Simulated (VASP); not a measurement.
**VASP 6.6.1 run: Si**

INCAR

```
NSW = 0
ISMEAR = -1
PREC = Accurate
SIGMA = 0.02
ISYM = 3
LASPH = .TRUE.
GGA = PE
ISIF = 2
ENCUT = 520
LWAVE = .FALSE.
NELM = 120
IBRION = -1
LCHARG = .FALSE.
LREAL = .FALSE.
EDIFF = 1E-7
NBANDS = 11
```

KPOINTS

```
KPOINTS created by Atomic Simulation Environment
0
Gamma
8 8 8
0 0 0
```

POSCAR

```
Si
 1.0000000000000000
     0.0000000000000000    2.6540659233000001    2.7713727607999998
     2.6540659233000001    0.0000000000000000    2.7713727607999998
     2.6540659233000001    2.6540659233000001    0.0000000000000000
 Si
   2
Cartesian
  0.0000000000000000  0.0000000000000000  0.0000000000000000
  1.3270329616500001  1.3270329616500001  1.3856863803999999
```

The recommended PBE PAW datasets give the neutral cell 8 valence electrons.

Command

```
mpirun -np 1 vasp_std
```

Q: Predict the outcome of this run.

A: VASP stopped with an error.

OSZICAR

```
N       E                     dE             d eps       ncg     rms          rms(c)
DAV:   1     0.594408476486E+01    0.59441E+01   -0.32133E+03  1298   0.559E+02
DAV:   2    -0.104893496755E+02   -0.16433E+02   -0.15874E+02  1714   0.830E+01
DAV:   3    -0.109973471872E+02   -0.50800E+00   -0.50599E+00  1655   0.119E+01
DAV:   4    -0.110012043325E+02   -0.38571E-02   -0.38568E-02  1564   0.130E+00
DAV:   5    -0.110012420525E+02   -0.37720E-04   -0.37720E-04  1695   0.119E-01
```

Standard output (part)

```
POSCAR found type information on POSCAR Si
 POSCAR found :  1 types and       2 ions
 LDA part: xc-table for (Slater+PW92), standard interpolation
 POSCAR, INCAR and KPOINTS ok, starting setup
 WAVECAR not read
 entering main loop
|                     _     ____    _    _    _____     _                     |
|                    | |   | |_) | | |  | | | |  __    | |                    |
|                    |_|   |  _ <  | |  | | | | |_ |   |_|                    |
|                     _    | |_) | | |__| | | |__| |    _                     |
|     internal error in CHECK_FULL_KPOINTS: KPOINTS_FULL not properly         |
|     initialised                                                             |
|     If you are not a developer, you should not encounter this problem.      |
|     Please submit a bug report.                                             |
```

The VASP run behind this (2 atoms in its input) lasted 12 s of wall time on one MPI rank of Intel Xeon Platinum 8488C. The host was shared, so the time is rough.
